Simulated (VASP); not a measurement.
Output of a VASP run:

### OUTCAR
```
 ion  position               nearest neighbor table
   1  0.500  0.000  0.280-   8 2.76   8 2.76   8 2.76   8 2.76   9 2.84   9 2.84
   2  0.500  0.500  0.353-   8 2.72   8 2.72   9 2.76   9 2.76   9 2.76   9 2.76  10 2.78  10 2.78
  LATTYP: Found a simple orthorhombic cell.
 ALAT       =     3.1858868945
 B/A-ratio  =     1.4142136508
 C/A-ratio  =     9.7116523809
 Subroutine PRICEL returns:
 Original cell was already a primitive cell.
 Subroutine GETGRP returns: Found  8 space group operations
The static configuration has the point symmetry D_2h.
The dynamic configuration has the point symmetry D_2h.
 Subroutine INISYM returns: Found  8 space group operations
 Subroutine IBZKPT returns following result:
 Found     20 irreducible k-points:

 Following reciprocal coordinates:
            Coordinates               Weight
  0.000000  0.000000  0.000000      1.000000
  0.111111  0.000000  0.000000      2.000000
  0.222222  0.000000  0.000000      2.000000
  0.333333  0.000000  0.000000      2.000000
  0.444444  0.000000  0.000000      2.000000
  0.000000  0.166667  0.000000      2.000000
  0.111111  0.166667  0.000000      4.000000
  0.222222  0.166667  0.000000      4.000000
  0.333333  0.166667  0.000000      4.000000
  0.444444  0.166667  0.000000      4.000000
  0.000000  0.333333  0.000000      2.000000
  0.111111  0.333333  0.000000      4.000000
  0.222222  0.333333  0.000000      4.000000
  0.333333  0.333333  0.000000      4.000000
  0.444444  0.333333  0.000000      4.000000
  0.000000  0.500000  0.000000      1.000000
  0.111111  0.500000  0.000000      2.000000
  0.222222  0.500000  0.000000      2.000000
  0.333333  0.500000  0.000000      2.000000
  0.444444  0.500000  0.000000      2.000000
   k-points           NKPTS =     20   k-points in BZ     NKDIM =     20   number of bands    NBANDS=     96
   number of dos      NEDOS =    301   number of ions     NIONS =     14
   total plane-waves  NPLWV =  61440
   dimension x,y,z NGX =    16 NGY =   24 NGZ =  160
   dimension x,y,z NGXF=    32 NGYF=   48 NGZF=  320
   ions per type =               7   7
   PREC   = normal    normal or accurate (medium, high low for compatibility)
   ISTART =      1    job   : 0-new  1-cont  2-samecut
   ICHARG =      0    charge: 1-file 2-atom 10-const
   ISPIN  =      1    spin polarized calculation?
   LNONCOLLINEAR =      F non collinear calculations
   LSORBIT =      F    spin-orbit coupling
   INIWAV =      1    electr: 0-lowe 1-rand  2-diag
   ENCUT  =  400.0 eV  29.40 Ry    5.42 a.u.   5.20  7.35 50.46*2*pi/ulx,y,z
   NELM   =    100;   NELMIN=  4; NELMDL=  0     # of ELM steps
   EDIFF  = 0.1E-05   stopping-criterion for ELM
   LREAL  =      F    real-space projection
   NLSPLINE    = F    spline interpolate recip. space projectors
   LMAXMIX     =    6 max onsite mixed and CHGCAR
   VOSKOWN=      0    Vosko Wilk Nusair interpolation
   EDIFFG = 0.1E-04   stopping-criterion for IOM
   NSW    =      0    number of steps for IOM
   NBLOCK =      1;   KBLOCK =      1    inner block; outer block
   IBRION =     -1    ionic relax: 0-MD 1-quasi-New 2-CG
   NFREE  =      0    steps in history (QN), initial steepest desc. (CG)
   ISIF   =      2    stress and relaxation
   ISYM   =      2    0-nonsym 1-usesym 2-fastsym
   TEIN   =    0.0    initial temperature
   TEBEG  =    0.0;   TEEND  =   0.0 temperature during run
   SMASS  =  -3.00    Nose mass-parameter (am)
   PSTRESS=    0.0 pullay stress
   NELECT =     161.0000    total number of electrons
   EFERMI =   0.00;   METHOD = LEGACY
   ISMEAR =     1;   SIGMA  =   0.10  broadening in eV -4-tet -1-fermi 0-gaus
   IALGO  =     38    algorithm
   LDIAG  =      T    sub-space diagonalisation (order eigenvalues)
   IMIX   =      4    mixing-type and parameters
     AMIX     =   0.40;   BMIX     =  1.00
     AMIX_MAG =   1.60;   BMIX_MAG =  1.00
     AMIN     =   0.10
   GGA     = PE    functional components
   VOSKOWN =     0    Vosko Wilk Nusair interpolation
...
```

OSZICAR:
```
       N       E                     dE             d eps       ncg     rms          rms(c)
DAV:   1    -0.319762312794E+02   -0.31976E+02   -0.74057E-05  5160   0.157E-01    0.164E-02
DAV:   2    -0.319762331311E+02   -0.18516E-05   -0.18314E-04  5272   0.273E-01    0.207E-02
DAV:   3    -0.319762118818E+02    0.21249E-04   -0.45811E-05  3928   0.125E-01    0.314E-03
DAV:   4    -0.319762118744E+02    0.73778E-08   -0.43730E-06  3608   0.803E-03
   1 F= -.31976212E+02 E0= -.31974869E+02  d E =-.402835E-02
```

### OUTCAR
```
------------------------ aborting loop because EDIFF is reached ----------------------------------------
  FORCE on cell =-STRESS in cart. coord.  units (eV):
  Direction    XX          YY          ZZ          XY          YZ          ZX
  --------------------------------------------------------------------------------------
  Total       -5.4663600     -4.5067762      0.0802019      0.0000000      0.0000000      0.0000000
  in kB      -19.7201220    -16.2583836      0.2893317      0.0000000      0.0000000      0.0000000
  external PRESSURE =     -11.8963913 kB  Pullay stress =       0.0000000 kB
  volume of cell :      444.12
      direct lattice vectors                 reciprocal lattice vectors
     3.185886894  0.000000000  0.000000000     0.313884338  0.000000000  0.000000000
     0.000000000  4.505524736  0.000000000     0.000000000  0.221949730  0.000000000
     0.000000000  0.000000000 30.940226044     0.000000000  0.000000000  0.032320384
 POSITION                                       TOTAL-FORCE (eV/Angst)
 -----------------------------------------------------------------------------------
      1.59294      0.00000      8.65523        -0.000000     -0.000000     -0.001054
      1.59294      2.25276     10.92769        -0.000000      0.000000     -0.010359
      1.59294      0.00000     13.23408        -0.000000     -0.000000     -0.009961
      1.59294      2.25276     15.47011        -0.000000      0.000000      0.000000
      1.59294      0.00000     17.70614        -0.000000     -0.000000      0.009961
      1.59294      2.25276     20.01254        -0.000000      0.000000      0.010359
      1.59294      0.00000     22.28499        -0.000000      0.000000      0.001054
      0.00000      2.25276      8.72639        -0.000000      0.000000     -0.028648
      0.00000      0.00000     11.00836        -0.000000     -0.000000      0.003683
      0.00000      2.25276     13.20573        -0.000000      0.000000     -0.021819
      0.00000      0.00000     15.47011        -0.000000      0.000000      0.000000
      0.00000      2.25276     17.73450         0.000000      0.000000      0.021819
      0.00000      0.00000     19.93187         0.000000      0.000000     -0.003683
      0.00000      2.25276     22.21384         0.000000      0.000000      0.028648
 -----------------------------------------------------------------------------------
    total drift:                                0.000000      0.000000     -0.000000
  FREE ENERGIE OF THE ION-ELECTRON SYSTEM (eV)
  ---------------------------------------------------
  free  energy   TOTEN  =       -31.9762118744 eV

  energy  without entropy=      -31.9721835288  energy(sigma->0) =      -31.97486909

 total charge

# of ion       s       p       d       tot
------------------------------------------
    1        0.557   0.325   9.749  10.631
    2        0.524   0.408   9.767  10.699
    3        0.523   0.421   9.765  10.709
    4        0.519   0.414   9.765  10.697
    5        0.523   0.421   9.765  10.709
    6        0.524   0.408   9.767  10.699
    7        0.557   0.325   9.749  10.631
    8        0.615   0.288   8.709   9.612
    9        0.620   0.348   8.711   9.679
   10        0.616   0.360   8.709   9.685
   11        0.619   0.366   8.709   9.693
   12        0.616   0.360   8.709   9.685
   13        0.620   0.348   8.711   9.679
   14        0.615   0.288   8.709   9.612
--------------------------------------------------
tot          8.048   5.079 129.293 142.420
```
(Selected blocks of OUTCAR.)

### POSCAR
```
AuZn(110) slab
1
    3.1858868945     0.0000000000     0.0000000000
    0.0000000000     4.5055247361     0.0000000000
    0.0000000000     0.0000000000    30.9402260444
Zn Au
7 7
Direct
  0.5000000000   0.0000000000   0.2797404558
  0.5000000000   0.5000000000   0.3531871483
  0.5000000000   0.0000000000   0.4277305930
  0.5000000000   0.5000000000   0.5000000000
  0.5000000000   0.0000000000   0.5722694070
  0.5000000000   0.5000000000   0.6468128517
  0.5000000000   0.0000000000   0.7202595442
  0.0000000000   0.5000000000   0.2820401545
  0.0000000000   0.0000000000   0.3557942910
  0.0000000000   0.5000000000   0.4268142522
  0.0000000000   0.0000000000   0.5000000000
  0.0000000000   0.5000000000   0.5731857478
  0.0000000000   0.0000000000   0.6442057090
  0.0000000000   0.5000000000   0.7179598455
```

Reconstruct the remaining input files.

Several could match; the one computed here: the input of the run itself, PBE GGA, plane waves, VASP's PBE PAW potentials (set 64).

**INCAR**
```
SYSTEM = AuZn(110) slab
PREC = Normal
ENCUT = 400
EDIFF = 1E-6
NELM = 100
ALGO = Normal
LREAL = .FALSE.
LASPH = .TRUE.
ISMEAR = 1
SIGMA = 0.1
GGA = PE
LMAXMIX = 6
LWAVE = .FALSE.
LCHARG = .FALSE.
NELMIN = 4
LDIPOL = .TRUE.
IDIPOL = 3
DIPOL = 0.5 0.5 0.5
LVHAR = .TRUE.
LORBIT = 11
```

### KPOINTS
```
Automatic
0
Gamma
 9 6 1
0 0 0
```

POTCAR, in this order: Zn Au (PBE.64 set). Program: vasp_std. Read from the step before: WAVECAR.

The cell is a thin slab with vacuum, built from AuZn (CsCl type): (110) face.
